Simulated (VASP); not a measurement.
# TaSiPt (P4/mmm) in VASP: relaxation of cell and atoms with PBE

Aim: the relaxation of cell and atoms of TaSiPt with PBE.

All numbers are computed with VASP 6.6.1; they aren't measurements. Logs are shortened: lines on timing, memory, paths and dates and some standing lists are left out, and cuts for length are marked.

## (1) The cell of the first run

The structure is tetragonal, space group P4/mmm (No. 123). Conventional cell: a = 3.354 Å, b = 3.354 Å, c = 4.902 Å, α = 90.00°, β = 90.00°, γ = 90.00°. Ta (site symmetry 4/mmm) has 2 Si at 2.45 Å within 3.2 Å. Si (site symmetry 4/mmm) has 4 Pt at 2.37 Å and 2 Ta at 2.45 Å within 3.1 Å. Pt (site symmetry 4/mmm) has 4 Si at 2.37 Å within 3.1 Å.

The cell was generated, and may not be a known phase.

## (2) Relaxation of cell and atoms, PBE

The input, INCAR:

```
  PREC = Accurate
  ENCUT = 500
  EDIFF = 1E-7
  ISMEAR = 0
  SIGMA = 0.1
  LREAL = False
  LASPH = True
  NELM = 120
  ALGO = Normal
  ISIF = 3
  LWAVE = False
  LCHARG = False
  GGA = PE
  IBRION = 2
  NSW = 100
  EDIFFG = -0.01
  GGA_COMPAT = False
  NELMIN = 4
```

The input, KPOINTS:

```
Automatic mesh
0
Gamma
  14 14 10
```

The input, POSCAR:

```
TaSiPt
1.0
    3.3541112876      0.0000000000      0.0000000000
    0.0000000000      3.3541112876      0.0000000000
    0.0000000000      0.0000000000      4.9024496912
Ta Si Pt
1 1 1
Direct
    0.5000000000      0.5000000000      0.0000000000
    0.5000000000      0.5000000000      0.5000000000
    0.0000000000      0.0000000000      0.5000000000
```

Potentials or basis: VASP PAW PBE potentials, release 64 (Ta_pv, Si, Pt).

Launch:

```console
$ cat potpaw_PBE.64/Ta_pv/POTCAR potpaw_PBE.64/Si/POTCAR potpaw_PBE.64/Pt/POTCAR > POTCAR
$ mpirun -np 1 vasp_std > vasp.out
```

OUTCAR:

```text
PREC = Accurate
   ENCUT = 500
   EDIFF = 1E-7
   ISMEAR = 0
   LREAL = False
   LASPH = True
   NELM = 120
   ISIF = 3
   GGA = PE
   IBRION = 2
   NSW = 100
   EDIFFG = -0.01
   NELMIN = 4

 ion  position               nearest neighbor table
   1  0.500  0.500  0.000-   2 2.45   2 2.45   3 3.41   3 3.41   3 3.41   3 3.41   3 3.41   3 3.41
                             3 3.41   3 3.41
   2  0.500  0.500  0.500-   3 2.37   3 2.37   3 2.37   3 2.37   1 2.45   1 2.45
   3  0.000  0.000  0.500-   2 2.37   2 2.37   2 2.37   2 2.37   1 3.41   1 3.41   1 3.41   1 3.41
                             1 3.41   1 3.41   1 3.41   1 3.41

  LATTYP: Found a simple tetragonal cell.
 ALAT       =     3.3541112876
 C/A-ratio  =     1.4616240401

  Lattice vectors:

 A1 = (   3.3541112876,   0.0000000000,   0.0000000000)
 A2 = (   0.0000000000,   3.3541112876,   0.0000000000)
 A3 = (   0.0000000000,   0.0000000000,   4.9024496912)

Analysis of symmetry for initial positions (statically):
=====================================================================
 Subroutine PRICEL returns:
 Original cell was already a primitive cell.

 Routine SETGRP: Setting up the symmetry group for a
 simple tetragonal supercell.

 Subroutine GETGRP returns: Found 16 space group operations
 (whereof 16 operations were pure point group operations)
 out of a pool of 16 trial point group operations.

The static configuration has the point symmetry D_4h.

Analysis of symmetry for dynamics (positions and initial velocities):
=====================================================================
 Subroutine PRICEL returns:
 Original cell was already a primitive cell.

 Routine SETGRP: Setting up the symmetry group for a
 simple tetragonal supercell.

 Subroutine GETGRP returns: Found 16 space group operations
 (whereof 16 operations were pure point group operations)
 out of a pool of 16 trial point group operations.

The dynamic configuration has the point symmetry D_4h.

 Subroutine INISYM returns: Found 16 space group operations
 (whereof 16 operations are pure point group operations),
 and found     1 'primitive' translations

----------------------------------------------------------------------------------------

                                     Primitive cell

  volume of cell :      55.1529

  direct lattice vectors                    reciprocal lattice vectors
     3.354111288  0.000000000  0.000000000     0.298141568  0.000000000  0.000000000
     0.000000000  3.354111288  0.000000000     0.000000000  0.298141568  0.000000000
     0.000000000  0.000000000  4.902449691     0.000000000  0.000000000  0.203979656

  length of vectors
     3.354111288  3.354111288  4.902449691     0.298141568  0.298141568  0.203979656

  position of ions in fractional coordinates (direct lattice)
     0.500000000  0.500000000  0.000000000
     0.500000000  0.500000000  0.500000000
     0.000000000  0.000000000  0.500000000

  ion indices of the primitive-cell ions
   primitive index   ion index
                 1           1
                 2           2
                 3           3

----------------------------------------------------------------------------------------

 KPOINTS: Automatic mesh

Automatic generation of k-mesh.
 Grid dimensions read from file:
 generate k-points for:   14   14   10

 Generating k-lattice:

  Cartesian coordinates                     Fractional coordinates (reciprocal lattice)
     0.021295826  0.000000000  0.000000000     0.071428571  0.000000000  0.000000000
     0.000000000  0.021295826  0.000000000     0.000000000  0.071428571  0.000000000
     0.000000000  0.000000000  0.020397966     0.000000000  0.000000000  0.100000000

  Length of vectors
     0.021295826  0.021295826  0.020397966

  Shift w.r.t. Gamma in fractional coordinates (k-lattice)
     0.000000000  0.000000000  0.000000000

 Subroutine IBZKPT returns following result:
 ===========================================

 Found    216 irreducible k-points:

 Following reciprocal coordinates:
            Coordinates               Weight
  0.000000  0.000000  0.000000      1.000000
  0.071429  0.000000  0.000000      4.000000
  0.142857  0.000000  0.000000      4.000000
  0.214286  0.000000  0.000000      4.000000
  0.285714  0.000000  0.000000      4.000000
  0.357143  0.000000  0.000000      4.000000
[... 16 lines left out ...]
  0.285714  0.214286  0.000000      8.000000
  0.357143  0.214286  0.000000      8.000000
 [... further k-points ...]
   k-points           NKPTS =    216   k-points in BZ     NKDIM =    216   number of bands    NBANDS=     16
   number of dos      NEDOS =    301   number of ions     NIONS =      3
   total plane-waves  NPLWV =  20736
   dimension x,y,z NGX =    24 NGY =   24 NGZ =   36
   dimension x,y,z NGXF=    48 NGYF=   48 NGZF=   72
   ions per type =               1   1   1
   NGX,Y,Z   is equivalent  to a cutoff of  11.90, 11.90, 12.21 a.u.
   NGXF,Y,Z  is equivalent  to a cutoff of  23.79, 23.79, 24.42 a.u.
 SYSTEM =  unknown system
   PREC   = accura    normal or accurate (medium, high low for compatibility)
   ISTART =      0    job   : 0-new  1-cont  2-samecut
   ICHARG =      2    charge: 1-file 2-atom 10-const
   ISPIN  =      1    spin polarized calculation?
   LNONCOLLINEAR =      F non collinear calculations
   LSORBIT =      F    spin-orbit coupling
   LASPH  =      T    aspherical Exc in radial PAW
   ENCUT  =  500.0 eV  36.75 Ry    6.06 a.u.   6.12  6.12  8.94*2*pi/ulx,y,z
   NELM   =    120;   NELMIN=  4; NELMDL= -5     # of ELM steps
   EDIFF  = 0.1E-06   stopping-criterion for ELM
   LREAL  =      F    real-space projection
   EDIFFG = -.1E-01   stopping-criterion for IOM
   NSW    =    100    number of steps for IOM
   IBRION =      2    ionic relax: 0-MD 1-quasi-New 2-CG
   NFREE  =      1    steps in history (QN), initial steepest desc. (CG)
   ISIF   =      3    stress and relaxation
   ISYM   =      2    0-nonsym 1-usesym 2-fastsym
   POTIM  = 0.5000    time-step for ionic-motion
   TEBEG  =    0.0;   TEEND  =   0.0 temperature during run
   PSTRESS=    0.0 pullay stress
   NELECT =      25.0000    total number of electrons
   NUPDOWN=      -1.0000    fix difference up-down
   EMIN   =  10.00;   EMAX   =-10.00  energy-range for DOS
   EFERMI =   0.00;   METHOD = LEGACY
   ISMEAR =     0;   SIGMA  =   0.10  broadening in eV -4-tet -1-fermi 0-gaus
   EFERMI_NEDOS =   21; number of points for ismear=-14 and -15
   IALGO  =     38    algorithm
   IMIX   =      4    mixing-type and parameters
     AMIX     =   0.40;   BMIX     =  1.00
     AMIX_MAG =   1.60;   BMIX_MAG =  1.00
  volume/ion in A,a.u.               =      18.38       124.06
  Fermi-wavevector in a.u.,A,eV,Ry     =   1.257570  2.376463 21.517370  1.581482
  Thomas-Fermi vector in A             =   2.391222
   LORBIT       =      0    0 simple, 1 ext, 2 COOP (PROOUT), +10 PAW based schemes
   GGA     = PE    functional components
   LHFCALC =     F    Hartree Fock is set to
   AEXX    =    0.0000 exact exchange contribution
   IVDW    =     0    specifies the selected vdW correction
   LEPSILON=     F    determine dielectric tensor
   LRPA    =     F    only Hartree local field effects (RPA)
 conjugate gradient relaxation of ions
 non-spin polarized calculation
 Gauss-broadening in eV      SIGMA  =   0.10
  energy-cutoff  :      500.00
  volume of cell :       55.15
 maximum number of plane-waves:      1436
   NGX = 13   NGY = 13   NGZ = 17

--------------------------------------- Ionic step        1  -------------------------------------------

 number of electron      24.9999999 magnetization

 Free energy of the ion-electron system (eV)
  ---------------------------------------------------
  ext. energy  EPLUGINS =         0.00000000
  ---------------------------------------------------
  free energy    TOTEN  =       -22.01476131 eV

  energy without entropy =      -22.00567355  energy(sigma->0) =      -22.01021743

------------------------ aborting loop because EDIFF is reached ----------------------------------------

  FORCE on cell =-STRESS in cart. coord.  units (eV):
  Direction    XX          YY          ZZ          XY          YZ          ZX
  --------------------------------------------------------------------------------------
  -------------------------------------------------------------------------------------
  Total       -0.0906257     -0.0906257     -0.0939748      0.0000000     -0.0000000      0.0000000
  in kB       -2.6326548     -2.6326548     -2.7299462      0.0000000     -0.0000000      0.0000000
  external PRESSURE =      -2.6650853 kB  Pullay stress =       0.0000000 kB
[... 59 lines left out ...]
  energy  without entropy=      -22.0056866975  energy(sigma->0) =      -22.01017153

--------------------------------------- Ionic step        3  -------------------------------------------

 number of electron      24.9999999 magnetization

 Free energy of the ion-electron system (eV)
  ---------------------------------------------------
  ext. energy  EPLUGINS =         0.00000000
  ---------------------------------------------------
  free energy    TOTEN  =       -22.01484209 eV

  energy without entropy =      -22.00580201  energy(sigma->0) =      -22.01032205

 E-fermi :   7.4274     XC(G=0): -11.5556

 val. band max:        7.4157851989   @ k =   0.3571   0.3571   0.5000
 cond. band min:       7.4307312892   @ k =   0.5000   0.2143   0.5000
 fundamental gap:      0.0149460902
 Fermi energy:         7.4274137104

 k-point     1 :       0.0000    0.0000    0.0000
  band No.  band energies     occupation
      1     -27.7308      2.00000
      2     -27.5971      2.00000
      3     -27.5970      2.00000
      4      -4.6225      2.00000
      5       1.6582      2.00000
      6       2.1245      2.00000
[... 8 lines left out ...]
     15       8.9586      0.00000
     16       8.9586      0.00000
[... 420 lines left out ...]
  band No.  band energies     occupation
      1     -27.7169      2.00000
      2     -27.7126      2.00000
      3     -27.6465      2.00000
      4      -2.5613      2.00000
      5       0.8230      2.00000
      6       2.2387      2.00000
[... 8 lines left out ...]
     15       8.8442      0.00000
     16       8.8793      0.00000

 [... further k-points ...]
[... 5 lines left out ...]
  --------------------------------------------------------------------------------------
  -------------------------------------------------------------------------------------
  Total        0.0080628      0.0080628     -0.0065569      0.0000000      0.0000000      0.0000000
  in kB        0.2346373      0.2346373     -0.1908128      0.0000000      0.0000000      0.0000000
  external PRESSURE =       0.0928206 kB  Pullay stress =       0.0000000 kB
[... 18 lines left out ...]
  FREE ENERGIE OF THE ION-ELECTRON SYSTEM (eV)
  ---------------------------------------------------
  free  energy   TOTEN  =       -22.0148420912 eV

  energy  without entropy=      -22.0058020136  energy(sigma->0) =      -22.01032205

 reached required accuracy - stopping structural energy minimisation
```

Run time: 3.1 min. Hardware: 1 thread of Oxide Virtual Turin-like, shared host; peak memory 0.31 GiB.

What came out:

```yaml
Free_energy: -22.0148 eV
Relaxed_volume: 18.35 Å³/atom
Relaxed_cell: a = 3.352 Å, b = 3.352 Å, c = 4.899 Å, α = 90.00°, β = 90.00°, γ = 90.00°
Space_group_after_relaxing_to_0.1_Å: P4/mmm (No. 123)
Energy_gained_by_relaxing: 0.0 meV/atom
Ionic_steps: 3
Pressure_after_relaxing: 0.0 GPa
Band_gap_on_the_k_mesh: zero (an odd number of electrons rules out a gap without spin polarisation)
```

Final structure:
```xyz
3
Lattice="3.3522 0.0000 0.0000 0.0000 3.3522 0.0000 0.0000 0.0000 4.8995" Properties=species:S:1:pos:R:3 pbc="T T T"
Ta    1.6761    1.6761    0.0000
Si    1.6761    1.6761    2.4497
Pt    0.0000    0.0000    2.4497
```

Levels at points of the mesh, in eV from the Fermi level:
| k point | band 8 | band 9 | band 10 | band 11 | band 12 | band 13 | band 14 | band 15 | band 16 |
| --- | --- | --- | --- | --- | --- | --- | --- | --- | --- |
| (0.00, 0.00, 0.00) | -3.49 | -3.49 | -2.95 | -1.67 | -1.12 | 0.90 | 0.90 | 1.53 | 1.53 |
| (0.50, 0.00, 0.00) | -3.70 | -3.04 | -2.44 | -2.24 | -1.85 | 0.95 | 1.06 | 2.10 | 2.18 |
| (0.50, 0.50, 0.00) | -3.69 | -3.69 | -2.45 | -2.33 | -1.39 | 0.35 | 0.76 | 0.76 | 2.05 |
| (0.00, 0.00, 0.50) | -3.40 | -3.30 | -3.30 | -2.67 | -1.38 | -0.83 | -0.83 | 2.56 | 4.31 |
| (0.50, 0.00, 0.50) | -3.51 | -3.19 | -2.52 | -1.71 | -1.10 | -0.72 | 1.43 | 1.58 | 2.37 |
| (0.50, 0.50, 0.50) | -4.45 | -3.75 | -3.07 | -2.45 | -2.03 | -0.94 | 1.10 | 2.14 | 2.14 |

Caveat: spin-orbit coupling is left out, which moves the levels of the heavy elements.
